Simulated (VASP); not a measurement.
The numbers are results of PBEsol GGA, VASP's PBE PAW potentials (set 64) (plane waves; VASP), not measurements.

Input for VASP

File POSCAR:
```
BaTiO3
1
    3.7624578335     0.0000000000     0.0000000000
    0.0000000000     3.7624578335     0.0000000000
    0.0000000000    -0.0000000000     3.7624578335
Ba Ti O
1 1 3
Direct
  0.0000000000   0.0000000000   0.0000000000
  0.5000000000   0.5000000000   0.5000000000
  0.5000000000   0.0000000000   0.5000000000
  0.0000000000   0.5000000000   0.5000000000
  0.5000000000   0.5000000000   0.0000000000
```

**KPOINTS**
```
Automatic mesh
0
Gamma
6 6 6
0 0 0
```

INCAR:
```
SYSTEM = BaTiO3
PREC = Accurate; ENCUT = 620; LREAL = .FALSE.
LASPH = .TRUE.
EDIFF = 1E-6; NELM = 100; ALGO = Normal
LMAXMIX = 4
ISMEAR = 0; SIGMA = 0.05
GGA = PS
IBRION = 2; NSW = 40; ISIF = 3
EDIFFG = -0.02; PSTRESS = 450
LWAVE = .FALSE.; LCHARG = .FALSE.
```

POTCAR, in this order: Ba_sv Ti_sv O (PBE.64 set). Program: vasp_std.

Unless said otherwise, spin-orbit coupling is left out, though it shifts the bands of the heavy elements here.

Task: What does the run give for the energy per atom (σ→0) and the band gap (on the k-mesh)?

Result: 
```
Property                           Value
------------------------  --------------
energy per atom (σ→0)     -8.155 eV/atom
band gap (on the k-mesh)         1.91 eV
```

File OSZICAR:
```
...
DAV:   9    -0.407761832305E+02    0.29359E-01   -0.20722E-01  1320   0.503E+00    0.785E-01
DAV:  10    -0.407793160064E+02   -0.31328E-02   -0.11530E-01  1208   0.245E+00    0.659E-01
DAV:  11    -0.407734762902E+02    0.58397E-02   -0.42952E-02  1344   0.152E+00    0.140E-01
DAV:  12    -0.407733934255E+02    0.82865E-04   -0.17147E-03  1248   0.454E-01    0.323E-02
DAV:  13    -0.407734099156E+02   -0.16490E-04   -0.22813E-04  1296   0.117E-01    0.236E-02
DAV:  14    -0.407734072260E+02    0.26897E-05   -0.41778E-05  1424   0.568E-02    0.427E-03
DAV:  15    -0.407734073650E+02   -0.13900E-06   -0.27406E-06   928   0.183E-02
   1 F= -.25813915E+02 E0= -.25813915E+02  d E =-.258139E+02
```

The compound is BaTiO3 in the cubic perovskite structure, the ideal cubic form; at ambient pressure the compound distorts at low or room temperature. It was relaxed first under an external pressure of 45 GPa.
